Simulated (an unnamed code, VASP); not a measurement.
# TiC: VASP beside the unnamed code

Wanted: the spread between two codes on one cell, functional and k mesh. The cell is generated by rule, not measured, and may not be a known phase. The cell is taken from a series of runs on this material, whose earlier steps may have relaxed or scaled it; both programs get it as it stands.

Main program and level: unnamed code; plane waves, with VASP 6.6.1 beside it; zone-centre phonons at PBEsol.

The structure was built from a prototype and need not be the compound's stable phase.

## (1) Set-up

It takes space group P4/nmm (No. 129, tetragonal). Conventional cell: a = 3.976 Å, b = 3.976 Å, c = 2.591 Å, α = 90.00°, β = 90.00°, γ = 90.00°. Nearest to Ti lie 4 C at 2.13 Å. Nearest to C lie 4 Ti at 2.13 Å. Farther neighbours are not listed.

As a file:

```cif
data_structure
_symmetry_space_group_name_H-M 'P 1'
_symmetry_Int_Tables_number 1
_cell_length_a 3.9762
_cell_length_b 3.9762
_cell_length_c 2.5910
_cell_angle_alpha 90.000
_cell_angle_beta 90.000
_cell_angle_gamma 90.000
_cell_volume 40.97
loop_
_atom_site_label
_atom_site_type_symbol
_atom_site_fract_x
_atom_site_fract_y
_atom_site_fract_z
_atom_site_occupancy
Ti1 Ti 0.00000 0.00000 0.00000 1
Ti2 Ti 0.50000 0.50000 0.00000 1
C3 C 0.00000 0.50000 0.29644 1
C4 C 0.50000 0.00000 0.70356 1
```

## (2) the unnamed code: zone-centre phonons, PBEsol

The unnamed code runs on its default PAW (the set named soft_2) files.

Second derivatives magnify differences that forces hide, and they need a tight electronic threshold.

File input.yaml:

```yaml
crystal:
  lattice:
    - [3.9762458473, 0.0, 0.0]
    - [0.0, 3.9762458473, 0.0]
    - [0.0, 0.0, 2.5910069189]
  atoms:
    - { symbol: Ti, position: [0.0, 0.0, 0.0] }
    - { symbol: Ti, position: [0.5, 0.5, 0.0] }
    - { symbol: C, position: [0.0, 0.5, 0.2964383958] }
    - { symbol: C, position: [0.5, 0.0, 0.7035616042] }
kpoints:
  mp_grid: { grid: [10, 10, 14] }
hamiltonian:
  xc: pbesol
scf:
  occupations: { method: methfessel_paxton, width: 0.15 }
output:
  eigenvalues: true
phonons:
  method: dfpt
```

Launch:

```
dft run input.yaml --threads 4 --pin off --max-ram 7168MiB --backend cpu --events-out ev --progress --plain --runs-dir out
```

Numbers of over 12 decimals in the logs are rounded to 6 here.

Log:

```text
zone centre: on kpoints.mp_grid the ground state, and the responses unless they are solved on pairs of k-points, stand on 288 of the mesh's 1400 k-points, reduced under 4 symmetry operations, with k and −k counted as one. Each operation leaves every solved displacement unchanged or reverses it
Engine: dft, aarch64-unknown-linux-gnu
Pseudopotentials: kind: paw
Pseudopotential: Ti, paw, valence charge 12, recommended cutoff 420 eV (normal), Ti.paw
Pseudopotential: C, paw, valence charge 4, recommended cutoff 420 eV (normal), C.paw
Functional definition: PBEsol
  exchange = pbesol_x
  correlation = pbesol_c
Crystal: 4 atoms, lattice volume = 40.965 Å³
Basis set: ecut = 420 eV, 809 PW (Γ), exchange–correlation on 60×60×36 points (8 copies of the dense FFT grid, shifted against one another)
Bands: 20, of which v1, the nominal top of the filled ones, is band 16 counted from 1 (15 counted from 0)
Symmetry: 16 space group operations
k-points: 288 of 1400 (irreducible under 4 space group operations, time reversal used)
Non-local potential: Ti, projectors of the file, l = 0: 3, l = 1: 2, l = 2: 3, l = 3: 1
Non-local potential: C, projectors of the file, l = 0: 2, l = 1: 2, l = 2: 1
PAW form: soft (Blöchl's): semilocal exchange-correlation on the pseudo side does not see the compensation charge
PAW frozen core: Ti, regenerated for the run's functional, and the local potential with it (the file was generated under x = pbe(κ = 0.804, μ = 0.219515), c = pbe(β = 0.066725))
PAW frozen core: C, regenerated for the run's functional, and the local potential with it (the file was generated under x = pbe(κ = 0.804, μ = 0.219515), c = pbe(β = 0.066725))
PAW one-centre angular grid: Ti, 590 points (default); XC on 64 Gauss nodes
PAW one-centre angular grid: C, 110 points (default); XC on 64 Gauss nodes
Initial density: superposition of atomic densities (neutral atoms: chi_scale 0, normalization atom), corrected by the library's trained network
Initial wavefunctions: pseudopotential atomic-orbital guess
Functional: x = pbesol(κ = 0.804, μ = 0.123457), c = pbesol(β = 0.046)
SCF iter   1: F=—  HF=-5441.183218 eV  |F-HF|=—  |Δ(HF+E_count)|=         —  Δρ=8.37e-3  dr2=1.70e-2  ethr=1.77e-3  ⟨swp⟩=4.3  Hψ=22422  notcnv=0
preconditioner: auto → Kerker (q_TF=auto, 2.618 Å⁻¹)  [metal: Δε(μ)=0.021 eV  Ē_g=6.299 eV  σ=0.150 eV  W_gap=0.12  n_scr=10 (ndim 8)  ℏωp=23.2 eV  f_vac=0.000  D(μ)=1.54/eV (n_scr^D=10)]
SCF iter   2: F=—  HF=-5441.177961 eV  |F-HF|=—  |Δ(HF+E_count)|=   5.26e-3  S|Δr|=    0.00e0  Δρ=3.91e-3  dr2=3.89e-3  ethr=5.33e-5  ⟨swp⟩=2.2  Hψ=11754  notcnv=0
SCF iter   3: F=—  HF=-5441.176890 eV  |F-HF|=—  |Δ(HF+E_count)|=   1.07e-3  S|Δr|=    0.00e0  Δρ=6.12e-4  dr2=1.06e-4  ethr=1.22e-5  ⟨swp⟩=2.8  Hψ=9898  notcnv=0
SCF iter   4: F=—  HF=-5441.176890 eV  |F-HF|=—  |Δ(HF+E_count)|=   4.33e-7  S|Δr|=    0.00e0  Δρ=1.60e-4  dr2=8.23e-6  ethr=3.33e-7  ⟨swp⟩=2.2  Hψ=7666  notcnv=0
SCF iter   5: F=—  HF=-5441.176890 eV  |F-HF|=—  |Δ(HF+E_count)|=   6.75e-7  S|Δr|=    0.00e0  Δρ=3.29e-5  dr2=3.53e-7  ethr=2.57e-8  ⟨swp⟩=2.4  Hψ=8014  notcnv=0
SCF iter   6: F=—  HF=-5441.176890 eV  |F-HF|=—  |Δ(HF+E_count)|=   4.43e-7  S|Δr|=    0.00e0  Δρ=5.07e-6  dr2=9.69e-9  ethr=1.10e-9  ⟨swp⟩=2.3  Hψ=7728  notcnv=0
SCF iter   7: F=—  HF=-5441.176890 eV  |F-HF|=—  |Δ(HF+E_count)|=  4.37e-10  S|Δr|=    0.00e0  Δρ=9.90e-7  dr2=2.82e-10  ethr=3.03e-11  ⟨swp⟩=2.0  Hψ=7375  notcnv=0
SCF iter   8: F=—  HF=-5441.176890 eV  |F-HF|=—  |Δ(HF+E_count)|=  3.37e-11  S|Δr|=    0.00e0  Δρ=2.92e-7  dr2=3.16e-11  ethr=1.00e-12  ⟨swp⟩=2.1  Hψ=9508  notcnv=0
SCF iter   9: F=-5441.176890 eV  HF=-5441.176890 eV  |F-HF|=0.00e0  |Δ(HF+E_count)|=  4.55e-12  S|Δr|=    0.00e0  Δρ=3.66e-8  dr2=4.58e-13  ethr=1.00e-12  ⟨swp⟩=4.2  Hψ=21004  notcnv=0
SCF 1 converged in 9 iterations: F = -5441.176890 eV  dr2 = 4.58e-13
  greatest PAW one-centre occupation: 0.999 electrons in one spin orbital (limit 2), on the Ti atom at site 1 (counted from 0), in its partial waves of l = 0
DFPT response loops at Γ: preconditioner auto → Kerker (q_TF=auto, 2.618 Å⁻¹) (partly filled bands, converged f_vac=0.000); β = 1.00, the filter's whole step (`scf.mixing.beta` (0.50) is not read by the response loops under this deck's `scf.mixing.preconditioner`; to damp them name `kerker` or `kerker_dos`, under which they read `scf.mixing.beta`, and type it under 1.00, their step now; both keys bind the ground state too); Broyden in place of MSR1
SCF converged after 9 iterations
Stability not checked: this state was not tested for a lower state beside it, because cold or Methfessel-Paxton smearing, or corrected tetrahedra, fill the levels in a way that the test cannot read (fill_not_monotonic; see scf.lower_state_search)
Free energy (F): -5441.176890 eV
Harris-Foulkes:  -5441.176890 eV  (|F-HF|=0.00e0)
Internal energy: -5441.175765 eV  (E = F + TS)
E sigma→0 (E₀):  -5441.176609 eV
Entropy (-TS):   -0.001125 eV (-0.281 meV/atom)
Fermi energy:    14.674185 eV
--- Per-component energies (eV) ---
  E_band       = -217.616293
  E_kinetic    = 723.982347
  E_local      = -1594.036990  (includes V_loc(G=0)·N_el)
  E_nonlocal   = 70.403426
  E_hartree    = 650.007027
  E_xc         = -291.479709
  E_vxc        = -365.306185  (∫ρ·V_xc dr)
  E_paw        = -2234.169039  (= ΣΔE_a)
  E_vpaw       = -352.673251  (= ΣTr[D̂ρ^β])
  E_aug_tail   = 0.000319  (compensation charges beyond the density's cutoff)
  E_ewald      = -2766.204116
  E_core_change = 0.320970  (= ΣΔE_core)
  E_smearing   = -0.001125  (= −TS)
  E_closure    = 0.000000  (closes the sum)
  Σ components = -5441.176890   (vs F -5441.176890, Δ=0.00e0)
--- Band table (eV; the first three rows and the last of 288) ---
  k-point 0: bands = [... 12 lower, 12.2171, 13.1838, 13.9080, 14.4989, 14.4989, 17.2100, 17.5546, 18.3000]
  k-point 1: bands = [... 12 lower, 12.2309, 13.2322, 14.1166, 14.4561, 14.4561, 16.8698, 17.5707, 18.1441]
  k-point 2: bands = [... 12 lower, 12.1758, 13.3713, 14.3287, 14.3287, 14.7222, 15.9751, 17.6162, 18.0171]
  k-point 287: bands = [... 12 lower, 12.2104, 12.2104, 12.2919, 12.2919, 16.1210, 16.1210, 16.9262, 16.9262]
--- Phonons (Γ-DFPT): 4 representative perturbations + reference, on 288 of 1400 k-points (Σ response iterations 12) ---
  k mesh reduced under 4 symmetry operations, with k and −k counted as one. Each operation leaves every solved displacement unchanged or reverses it
  ASR residual: 1.167e-5 → 0.000e0 eV/Å²; symmetrization residual: 9.759e-7 eV/Å²
  ASR residual per site (eV/Å²): 1.17e-5 1.17e-5 7.45e-6 7.45e-6
  Γ frequencies (cm⁻¹): -61.21 0.00 0.00 0.00 351.73 351.73 385.19 408.36 427.37 427.37 521.86 521.86
  non-analytic LO–TO correction: not included (Born effective charges unavailable; polar crystals: no LO–TO splitting at Γ)
```

The job ended after 35 s (4 threads of Arm Neoverse V1, shared host; peak memory 1.1 GiB).

Reading the cycles: dr2 is the Hartree energy of the density residual (eV), the measure of convergence; HF is the Harris–Foulkes estimate of the energy, which meets the free energy F at convergence.

(Continued in part 2 of 2.)

[Lines on the potential files, build, host, timing and source positions are cut from VASP's logs without a mark.]

[Logs are printed without paths, hosts, clocks, repeated set-up lines and the standing remarks that a program may print on its own settings, such as how far it seeks lower states.]

[Hosts, paths, dates, database ids (printed as entryN), source tags and the programs' standing remarks are cut or masked in the printed files.]
